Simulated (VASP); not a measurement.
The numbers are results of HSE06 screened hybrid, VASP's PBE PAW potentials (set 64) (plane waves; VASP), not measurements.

A VASP calculation is set up with these files.

**POSCAR**
```
B31N32
1
    7.2488848260     0.0000000000     0.0000000000
    0.0000000000     7.2488848260     0.0000000000
    0.0000000000     0.0000000000     7.2488848260
B N
31 32
Direct
  0.4988639071   0.9997296567   0.9996600381
  0.7497052465   0.2498068176   0.9991717603
  0.7496833135   0.9991782650   0.2498195236
  0.9997141023   0.9997189084   0.9996797476
  0.2498230045   0.2495571030   0.0000423194
  0.4998591944   0.4995923600   0.9995842770
  0.7498828225   0.7496032939   0.0000811467
  0.2497451117   0.0001186494   0.2494510081
  0.4976856046   0.2520294860   0.2520103240
  0.7473871512   0.5017188465   0.2520381265
  0.4998432393   0.9995939563   0.4995793424
  0.7474631130   0.2519367774   0.5017883137
  0.7499370000   0.0000377063   0.7496465867
  0.9997977989   0.5006326160   0.9996214483
  0.2496334654   0.7498604639   0.9991443004
  0.0003125688   0.2498143759   0.2497721185
  0.2506259905   0.4992032164   0.2508785372
  0.5002705233   0.7488170828   0.2509074291
  0.9997898924   0.9996892565   0.5006243162
  0.2507221563   0.2509602228   0.4990747653
  0.7485215048   0.7487549368   0.4991307226
  0.2496675999   0.9992121065   0.7498323840
  0.5003567826   0.2509306222   0.7487244325
  0.7485363106   0.4991191780   0.7487534442
  0.9993680278   0.7496908165   0.2495064142
  0.9998309036   0.4995953081   0.4995908308
  0.2513314315   0.7481316015   0.5011740858
  0.9994649754   0.2495598721   0.7496750312
  0.2515068003   0.5012247996   0.7479486035
  0.4982334020   0.7480566334   0.7480407781
  0.0002828303   0.7498145875   0.7498266209
  0.6271346308   0.1226318657   0.1226373595
  0.8768655031   0.3723346253   0.1226369043
  0.8768706008   0.1226265568   0.3723352414
  0.1253127809   0.1240041123   0.1239478153
  0.3752664932   0.3743778069   0.1244143859
  0.6250634648   0.6241593336   0.1244575206
  0.8754551943   0.8741275289   0.1239614503
  0.3752573145   0.1244194683   0.3743016407
  0.6373473768   0.3620585535   0.3621915194
  0.8750202913   0.6241647632   0.3743438298
  0.6251292440   0.1243789231   0.6241829313
  0.8750602817   0.3743462359   0.6241709045
  0.8755250540   0.1239715256   0.8741190086
  0.1237833787   0.6250996350   0.1225937421
  0.3743656286   0.8756793953   0.1225858662
  0.1252494614   0.3744532014   0.3743995563
  0.3634983920   0.6359810498   0.3618606801
  0.6250192787   0.8742089533   0.3744174006
  0.1238603829   0.1226739750   0.6250348173
  0.3637243274   0.3619516804   0.6357225055
  0.6374966533   0.6358100130   0.6358381568
  0.8768123878   0.8756026967   0.6250347208
  0.3744156345   0.1226656673   0.8755949707
  0.6250654418   0.3744059347   0.8741971824
  0.8767872885   0.6250459336   0.8756002438
  0.1244427947   0.8750363519   0.3726335653
  0.1254084702   0.6241635889   0.6241165497
  0.3752838835   0.8740506362   0.6241287816
  0.1245607758   0.3727051684   0.8749282308
  0.3753223297   0.6241620603   0.8739973367
  0.6267628389   0.8749453725   0.8749868524
  0.1252956467   0.8741778641   0.8741345525
```

INCAR:
```
SYSTEM = B31N32
PREC = Normal
ENCUT = 400
EDIFF = 1E-5
NELM = 50
ALGO = Normal
LREAL = Auto
LASPH = .TRUE.
ISMEAR = 0
SIGMA = 0.05
GGA = PE
LWAVE = .FALSE.
LCHARG = .FALSE.
NELMIN = 4
ISYM = 0
NELECT = 252.0
ISPIN = 2
NUPDOWN = 2
MAGMOM = 63*0.0317
LORBIT = 10
HFSCREEN = 0.2
AEXX = 0.25
LHFCALC = .TRUE.
PRECFOCK = Fast
ISIF = 0
```

File KPOINTS:
```
kpoints
0
Gamma
  1 1 1
```

POTCAR, in this order: B N (PBE.64 set). Program: vasp_gam. Read from the step before: WAVECAR.

The cell is charged, with a uniform compensating background. The supercell is sampled at Γ alone, which is coarse: total energies, pressure and levels can be off, energies of defects by several tenths of an eV.

Task: Predict the energy per atom (σ→0).

Result: 
| Item | Value |
|---|---|
| energy per atom (σ→0) | -10.187 eV/atom |

**OSZICAR**
```
...
DAV:  30    -0.641804838984E+03   -0.48973E-04   -0.21697E-04   673   0.159E-02    0.202E-02
DAV:  31    -0.641804875886E+03   -0.36902E-04   -0.16323E-04   657   0.139E-02    0.175E-02
DAV:  32    -0.641804903467E+03   -0.27581E-04   -0.12201E-04   594   0.121E-02    0.151E-02
DAV:  33    -0.641804924018E+03   -0.20551E-04   -0.91140E-05   601   0.107E-02    0.131E-02
DAV:  34    -0.641804939244E+03   -0.15226E-04   -0.67252E-05   513   0.916E-03    0.112E-02
DAV:  35    -0.641804950489E+03   -0.11246E-04   -0.49992E-05   520   0.806E-03    0.974E-03
DAV:  36    -0.641804958729E+03   -0.82399E-05   -0.36391E-05   442   0.689E-03
   1 F= -.64180496E+03 E0= -.64180496E+03  d E =-.189215E-13  mag=     2.0000
```

The cell is a supercell with a defect, built from BN (zinc blende): vac_B, charge +1. The cell's shape comes from a PBE relaxation.
